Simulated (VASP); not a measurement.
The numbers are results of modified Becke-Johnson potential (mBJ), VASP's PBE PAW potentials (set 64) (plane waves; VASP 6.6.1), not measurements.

VASP input:

### INCAR
```
SYSTEM  =  MoSeS
PREC  =  Accurate; ENCUT  =  400; LREAL  =  .False.
LASPH  =  .True.
EDIFF  =  1E-6; NELM  =  200; ALGO  =  Normal
LMAXMIX  =  4; LMIXTAU  =  .True.
ISMEAR  =  0; SIGMA  =  0.05
METAGGA  =  MBJ
ISIF  =  0
LWAVE  =  .False.; LCHARG  =  .False.
```

File KPOINTS_OPT:
```
k-points along high-symmetry lines
7
Line-mode
Reciprocal
  0.000000   0.000000   0.000000 ! GAMMA
  0.500000   0.000000   0.000000 ! M

  0.500000   0.000000   0.000000 ! M
  0.333333   0.333333   0.000000 ! K

  0.333333   0.333333   0.000000 ! K
  0.000000   0.000000   0.000000 ! GAMMA

  0.000000   0.000000   0.000000 ! GAMMA
  0.000000   0.000000   0.500000 ! A

  0.000000   0.000000   0.500000 ! A
  0.500000   0.000000   0.500000 ! L

  0.500000   0.000000   0.500000 ! L
  0.333333   0.333333   0.500000 ! H

  0.333333   0.333333   0.500000 ! H
  0.000000   0.000000   0.500000 ! A

  0.500000   0.000000   0.500000 ! L
  0.500000   0.000000   0.000000 ! M

  0.333333   0.333333   0.500000 ! H
  0.333333   0.333333   0.000000 ! K
```

### KPOINTS
```
K-points
0
gamma
 6 6 1
```

**POSCAR**
```
MoSeS
1.0
  3.2476685007   0.0000000000   0.0000000000
 -1.6238342504   2.8125634072   0.0000000000
  0.0000000000   0.0000000000  17.4678247783
Mo Se S
2 2 2
direct
  0.3333330000   0.6666670000   0.1063854947
  0.6666670000   0.3333330000   0.4954717643
  0.3333330000   0.6666670000   0.5925802709
  0.3333330000   0.6666670000   0.3983671359
  0.6666670000   0.3333330000   0.0181264038
  0.6666670000   0.3333330000   0.1946689304
```

POTCAR, in this order: Mo_sv Se S (PBE.64 set). Program: vasp_std. Read from the step before: WAVECAR.

The resulting files:

### OUTCAR
```
 ion  position               nearest neighbor table
   1  0.333  0.667  0.106-   5 2.43   5 2.43   5 2.43   6 2.43   6 2.43   6 2.43
   2  0.667  0.333  0.495-   4 2.53   4 2.53   4 2.53   3 2.53   3 2.53   3 2.53
   3  0.333  0.667  0.593-   2 2.53   2 2.53   2 2.53
   4  0.333  0.667  0.398-   2 2.53   2 2.53   2 2.53
   5  0.667  0.333  0.018-   1 2.43   1 2.43   1 2.43
   6  0.667  0.333  0.195-   1 2.43   1 2.43   1 2.43
  LATTYP: Found a hexagonal cell.
 ALAT       =     3.2476685007
 C/A-ratio  =     5.3785738214
 Subroutine PRICEL returns:
 Original cell was already a primitive cell.
 Subroutine GETGRP returns: Found  6 space group operations
The static configuration has the point symmetry C_3v.
The dynamic configuration has the point symmetry C_3v.
 Subroutine INISYM returns: Found  6 space group operations
 Subroutine IBZKPT returns following result:
 Found      7 irreducible k-points:

 Following reciprocal coordinates:
            Coordinates               Weight
  0.000000  0.000000  0.000000      1.000000
  0.166667  0.000000  0.000000      6.000000
  0.333333  0.000000  0.000000      6.000000
  0.500000  0.000000  0.000000      3.000000
  0.166667  0.166667  0.000000      6.000000
  0.333333  0.166667  0.000000     12.000000
  0.333333  0.333333  0.000000      2.000000
   k-points           NKPTS =      7   k-points in BZ     NKDIM =      7   number of bands    NBANDS=     31
   number of dos      NEDOS =    301   number of ions     NIONS =      6
   total plane-waves  NPLWV =  69120
   dimension x,y,z NGX =    24 NGY =   24 NGZ =  120
   dimension x,y,z NGXF=    48 NGYF=   48 NGZF=  240
   ions per type =               2   2   2
   PREC   = accura    normal or accurate (medium, high low for compatibility)
   ISTART =      1    job   : 0-new  1-cont  2-samecut
   ICHARG =      0    charge: 1-file 2-atom 10-const
   ISPIN  =      1    spin polarized calculation?
   LNONCOLLINEAR =      F non collinear calculations
   LSORBIT =      F    spin-orbit coupling
   INIWAV =      1    electr: 0-lowe 1-rand  2-diag
   ENCUT  =  400.0 eV  29.40 Ry    5.42 a.u.   5.30  5.30 28.49*2*pi/ulx,y,z
   NELM   =    200;   NELMIN=  2; NELMDL=  0     # of ELM steps
   EDIFF  = 0.1E-05   stopping-criterion for ELM
   LREAL  =      F    real-space projection
   NLSPLINE    = F    spline interpolate recip. space projectors
   LMAXMIX     =    4 max onsite mixed and CHGCAR
   VOSKOWN=      0    Vosko Wilk Nusair interpolation
   EDIFFG = 0.1E-04   stopping-criterion for IOM
   NSW    =      0    number of steps for IOM
   NBLOCK =      1;   KBLOCK =      1    inner block; outer block
   IBRION =     -1    ionic relax: 0-MD 1-quasi-New 2-CG
   NFREE  =      0    steps in history (QN), initial steepest desc. (CG)
   ISIF   =      0    stress and relaxation
   ISYM   =      2    0-nonsym 1-usesym 2-fastsym
   TEIN   =    0.0    initial temperature
   TEBEG  =    0.0;   TEEND  =   0.0 temperature during run
   SMASS  =  -3.00    Nose mass-parameter (am)
   PSTRESS=    0.0 pullay stress
   NELECT =      52.0000    total number of electrons
   EFERMI =   0.00;   METHOD = LEGACY
   ISMEAR =     0;   SIGMA  =   0.05  broadening in eV -4-tet -1-fermi 0-gaus
   IALGO  =     38    algorithm
   LDIAG  =      T    sub-space diagonalisation (order eigenvalues)
   IMIX   =      4    mixing-type and parameters
     AMIX     =   0.40;   BMIX     =  1.00
     AMIX_MAG =   1.60;   BMIX_MAG =  1.00
     AMIN     =   0.10
   METAGGA = MBJ    functional components
   VOSKOWN =     0    Vosko Wilk Nusair interpolation
   LHFCALC =     F    Hartree Fock is set to
   LHFONE  =     F    Hartree Fock one center treatment
   AEXX    =    0.0000 exact exchange contribution
   IVDW    =     0    specifies the selected vdW correction
   LEPSILON=     F    determine dielectric tensor
...
```

**OSZICAR**
```
...
DAV: 121     0.707907310594E+03    0.12293E+02   -0.68032E+01   764   0.873E+01    0.361E+01
DAV: 122     0.719344337339E+03    0.11437E+02   -0.79324E+01   614   0.106E+02    0.348E+01
DAV: 123     0.722287157128E+03    0.29428E+01   -0.35182E+01   656   0.655E+01    0.328E+01
DAV: 124     0.721973182045E+03   -0.31398E+00   -0.13244E+01   628   0.615E+01    0.341E+01
DAV: 125     0.723570367816E+03    0.15972E+01   -0.21446E+01   483   0.802E+01    0.336E+01
DAV: 126     0.723387646403E+03   -0.18272E+00   -0.12169E+01   577   0.686E+01    0.338E+01
DAV: 127     0.710860521402E+03   -0.12527E+02   -0.11912E+02   611   0.111E+02    0.433E+01
DAV: 128     0.713566188842E+03    0.27057E+01   -0.22216E+01   527   0.579E+01    0.405E+01
DAV: 129     0.721541553683E+03    0.79754E+01   -0.63043E+01   585   0.936E+01    0.375E+01
DAV: 130     0.723093037508E+03    0.15515E+01   -0.38763E+01   457   0.206E+02    0.370E+01
DAV: 131     0.722385386106E+03   -0.70765E+00   -0.54183E+01   520   0.124E+02    0.371E+01
DAV: 132     0.717867023675E+03   -0.45184E+01   -0.84161E+01   563   0.251E+02    0.333E+01
DAV: 133     0.719788826031E+03    0.19218E+01   -0.47447E+01   581   0.192E+02    0.349E+01
DAV: 134     0.721652766390E+03    0.18639E+01   -0.30543E+01   478   0.770E+01    0.334E+01
DAV: 135     0.721705477475E+03    0.52711E-01   -0.36089E+01   494   0.104E+02    0.359E+01
DAV: 136     0.725621765533E+03    0.39163E+01   -0.11974E+02   442   0.653E+02    0.294E+01
DAV: 137     0.723443049410E+03   -0.21787E+01   -0.12146E+02   520   0.126E+02    0.393E+01
DAV: 138     0.729660602394E+03    0.62176E+01   -0.14229E+02   600   0.268E+02    0.384E+01
DAV: 139     0.734204494166E+03    0.45439E+01   -0.14544E+02   529   0.477E+02    0.353E+01
DAV: 140     0.734986686723E+03    0.78219E+00   -0.49040E+01   511   0.120E+02    0.354E+01
DAV: 141     0.733006869137E+03   -0.19798E+01   -0.69035E+01   434   0.355E+02    0.309E+01
DAV: 142     0.730360450860E+03   -0.26464E+01   -0.11411E+02   617   0.185E+02    0.321E+01
DAV: 143     0.726879218192E+03   -0.34812E+01   -0.34100E+01   678   0.664E+01    0.315E+01
DAV: 144     0.720250879362E+03   -0.66283E+01   -0.30319E+02   488   0.591E+02    0.351E+01
DAV: 145     0.721110208225E+03    0.85933E+00   -0.24990E+02   434   0.821E+02    0.366E+01
DAV: 146     0.717637851266E+03   -0.34724E+01   -0.11422E+02   547   0.959E+01    0.356E+01
DAV: 147     0.716723166944E+03   -0.91468E+00   -0.16874E+02   524   0.384E+02    0.350E+01
DAV: 148     0.729670826389E+03    0.12948E+02   -0.27015E+02   471   0.241E+02    0.348E+01
DAV: 149     0.733832310540E+03    0.41615E+01   -0.89554E+01   464   0.111E+02    0.346E+01
DAV: 150     0.732812415339E+03   -0.10199E+01   -0.36655E+01   633   0.100E+02    0.336E+01
DAV: 151     0.733083215595E+03    0.27080E+00   -0.57395E+01   464   0.216E+02    0.338E+01
DAV: 152     0.736305349184E+03    0.32221E+01   -0.87282E+01   458   0.128E+02    0.370E+01
DAV: 153     0.734857727821E+03   -0.14476E+01   -0.26194E+02   490   0.980E+02    0.335E+01
DAV: 154     0.729274945310E+03   -0.55828E+01   -0.56838E+01   651   0.940E+01    0.341E+01
DAV: 155     0.728771552857E+03   -0.50339E+00   -0.86501E+01   482   0.269E+02    0.316E+01
DAV: 156     0.728835998783E+03    0.64446E-01   -0.64692E+01   498   0.260E+02    0.318E+01
DAV: 157     0.742925159506E+03    0.14089E+02   -0.54501E+02   442   0.694E+02    0.384E+01
DAV: 158     0.858660632873E+03    0.11574E+03   -0.13438E+03   465   0.518E+03    0.337E+01
DAV: 159     0.736182135325E+03   -0.12248E+03   -0.67575E+01   580   0.173E+02    0.336E+01
DAV: 160     0.741085543673E+03    0.49034E+01   -0.52543E+01   573   0.903E+01    0.364E+01
DAV: 161     0.744886813391E+03    0.38013E+01   -0.53482E+01   485   0.117E+02    0.369E+01
DAV: 162     0.735688478830E+03   -0.91983E+01   -0.18551E+02   643   0.352E+02    0.387E+01
DAV: 163     0.736115878659E+03    0.42740E+00   -0.14901E+02   504   0.720E+02    0.371E+01
DAV: 164     0.733534018588E+03   -0.25819E+01   -0.75668E+01   465   0.222E+02    0.404E+01
DAV: 165     0.732349508944E+03   -0.11845E+01   -0.13292E+02   526   0.323E+02    0.387E+01
DAV: 166     0.710851220205E+03   -0.21498E+02   -0.21013E+02   587   0.149E+02    0.414E+01
DAV: 167     0.715612914985E+03    0.47617E+01   -0.15884E+02   587   0.227E+02    0.478E+01
DAV: 168     0.714599496704E+03   -0.10134E+01   -0.50183E+01   584   0.107E+02    0.472E+01
DAV: 169     0.713692685460E+03   -0.90681E+00   -0.17665E+01   558   0.519E+01    0.457E+01
DAV: 170     0.711902572040E+03   -0.17901E+01   -0.19063E+01   655   0.709E+01    0.430E+01
DAV: 171     0.712003000887E+03    0.10043E+00   -0.15530E+01   469   0.680E+01    0.419E+01
DAV: 172     0.714290609695E+03    0.22876E+01   -0.10177E+02   543   0.304E+02    0.405E+01
DAV: 173     0.716615671977E+03    0.23251E+01   -0.76402E+01   441   0.301E+02    0.463E+01
DAV: 174     0.726514779297E+03    0.98991E+01   -0.11200E+02   441   0.131E+02    0.503E+01
DAV: 175     0.726123486342E+03   -0.39129E+00   -0.73437E+01   434   0.253E+02    0.498E+01
DAV: 176     0.726069703157E+03   -0.53783E-01   -0.33785E+01   449   0.794E+01    0.489E+01
DAV: 177     0.728160601760E+03    0.20909E+01   -0.80486E+01   450   0.982E+01    0.489E+01
DAV: 178     0.731205898524E+03    0.30453E+01   -0.11603E+02   455   0.236E+02    0.503E+01
DAV: 179     0.734440367549E+03    0.32345E+01   -0.44685E+01   495   0.117E+02    0.520E+01
DAV: 180     0.734326407326E+03   -0.11396E+00   -0.44921E+01   434   0.109E+02    0.523E+01
DAV: 181     0.734294247778E+03   -0.32160E-01   -0.80894E+01   490   0.271E+02    0.530E+01
DAV: 182     0.723348978424E+03   -0.10945E+02   -0.14010E+03   434   0.471E+03    0.504E+01
DAV: 183     0.711605830955E+03   -0.11743E+02   -0.49767E+01   579   0.142E+02    0.434E+01
DAV: 184     0.710065462440E+03   -0.15404E+01   -0.28353E+01   578   0.732E+01    0.397E+01
DAV: 185     0.711133600541E+03    0.10681E+01   -0.10300E+02   441   0.236E+02    0.410E+01
DAV: 186     0.711084825478E+03   -0.48775E-01   -0.41077E+01   576   0.843E+01    0.371E+01
DAV: 187     0.721260862867E+03    0.10176E+02   -0.15917E+02   520   0.384E+02    0.393E+01
DAV: 188     0.721754378252E+03    0.49352E+00   -0.11165E+02   498   0.100E+02    0.411E+01
DAV: 189     0.721315641111E+03   -0.43874E+00   -0.10882E+02   490   0.463E+02    0.410E+01
DAV: 190     0.717379651090E+03   -0.39360E+01   -0.35085E+01   565   0.556E+01    0.377E+01
DAV: 191     0.718260000971E+03    0.88035E+00   -0.23803E+01   450   0.612E+01    0.386E+01
DAV: 192     0.727062339100E+03    0.88023E+01   -0.29678E+02   505   0.104E+03    0.495E+01
DAV: 193     0.731340603394E+03    0.42783E+01   -0.74281E+01   565   0.108E+02    0.509E+01
DAV: 194     0.733782282121E+03    0.24417E+01   -0.44803E+01   515   0.169E+02    0.499E+01
DAV: 195     0.730835223005E+03   -0.29471E+01   -0.49590E+01   585   0.127E+02    0.501E+01
DAV: 196     0.729546669716E+03   -0.12886E+01   -0.56002E+01   612   0.124E+02    0.514E+01
DAV: 197     0.728920145228E+03   -0.62652E+00   -0.38370E+01   528   0.129E+02    0.523E+01
DAV: 198     0.727207759079E+03   -0.17124E+01   -0.20627E+01   542   0.614E+01    0.544E+01
DAV: 199     0.728912483866E+03    0.17047E+01   -0.68739E+01   450   0.349E+02    0.524E+01
DAV: 200     0.728004977482E+03   -0.90751E+00   -0.16861E+01   442   0.447E+01
   1 F= 0.72800498E+03 E0= 0.72801466E+03  d E =-.193671E-01
       N       E                     dE             ncg
       N       E                     dE             ncg
       N       E                     dE             ncg
       N       E                     dE             ncg
       N       E                     dE             ncg
       N       E                     dE             ncg
       N       E                     dE             ncg
       N       E                     dE             ncg
       N       E                     dE             ncg
```

**OUTCAR**
```
------------------------ aborting loop EDIFF was not reached (unconverged)  ----------------------------
  volume of cell :      159.56
      direct lattice vectors                 reciprocal lattice vectors
     3.247668501  0.000000000  0.000000000     0.307913200  0.177773770  0.000000000
    -1.623834250  2.812563407  0.000000000     0.000000000  0.355547540  0.000000000
     0.000000000  0.000000000 17.467824778     0.000000000  0.000000000  0.057248113
 POSITION                                       TOTAL-FORCE (eV/Angst)
 -----------------------------------------------------------------------------------
     -0.00000      1.87504      1.85832         0.000000     -0.000000      2.678114
      1.62384      0.93752      8.65481         0.000000     -0.000000      2.485690
     -0.00000      1.87504     10.35109        -0.000000      0.000000     -6.471261
     -0.00000      1.87504      6.95861        -0.000000      0.000000      7.059881
      1.62384      0.93752      0.31663        -0.000000      0.000000     33.358017
      1.62384      0.93752      3.40044        -0.000000      0.000000    -39.110441
 -----------------------------------------------------------------------------------
    total drift:                               -0.002206      0.001276    -11.337924
  FREE ENERGIE OF THE ION-ELECTRON SYSTEM (eV)
  ---------------------------------------------------
  free  energy   TOTEN  =       728.0049774818 eV

  energy  without entropy=      728.0243445474  energy(sigma->0) =      728.01466101

     CMBJ =    1.0000

     CMBJA=   -0.0120

     CMBJB=    1.0230

     CMBJE=    0.5000

    CMBJ =    2.0000
```
(Selected blocks of OUTCAR.)

### stdout
```
...
DAV: 200     0.728004977482E+03   -0.90751E+00   -0.16861E+01   442   0.447E+01

 -----------------------------------------------------------------------------
|                                                                             |
|           W    W    AA    RRRRR   N    N  II  N    N   GGGG   !!!           |
|           W    W   A  A   R    R  NN   N  II  NN   N  G    G  !!!           |
|           W    W  A    A  R    R  N N  N  II  N N  N  G       !!!           |
|           W WW W  AAAAAA  RRRRR   N  N N  II  N  N N  G  GGG   !            |
|           WW  WW  A    A  R   R   N   NN  II  N   NN  G    G                |
|           W    W  A    A  R    R  N    N  II  N    N   GGGG   !!!           |
|                                                                             |
|     The electronic self-consistency was not achieved in the given           |
|     number of steps (NELM). The forces and other quantities evaluated       |
|     might not be reliable so examine the results carefully. If you find     |
|     spurious results, we suggest increasing NELM, if you were close to      |
|     convergence or switching to a different ALGO or adjusting the           |
|     density mixing parameters otherwise.                                    |
|                                                                             |
 -----------------------------------------------------------------------------

   1 F= 0.72800498E+03 E0= 0.72801466E+03  d E =-.193671E-01
 Start KPOINTS_OPT (optional k-point list driver)
k-point batch [1-7\63]
       N       E                     dE             ncg
k-point batch [8-14\63]
       N       E                     dE             ncg
k-point batch [15-21\63]
       N       E                     dE             ncg
k-point batch [22-28\63]
       N       E                     dE             ncg
k-point batch [29-35\63]
       N       E                     dE             ncg
k-point batch [36-42\63]
       N       E                     dE             ncg
k-point batch [43-49\63]
       N       E                     dE             ncg
k-point batch [50-56\63]
       N       E                     dE             ncg
k-point batch [57-63\63]
       N       E                     dE             ncg
```

Convergence was not reached.

mBJ is a potential without an energy functional, so its total energies and forces mean nothing. As this run did not converge, its levels are no result either. mBJ's parameter c (CMBJ) comes from an average over the whole cell, so it is ill-defined in a cell with vacuum. Here it ended at 2.0, and even a converged run of this kind would give levels that depend on the vacuum's width.

The cell holds a MoS₂ layer and a MoSe₂ layer with vacuum, built from a database entry that may be metastable or hypothetical. The cell's shape comes from a PBE relaxation, which shortened c from 22.18 to 17.47 Å, so the vacuum is narrow and the sheets are not well isolated.
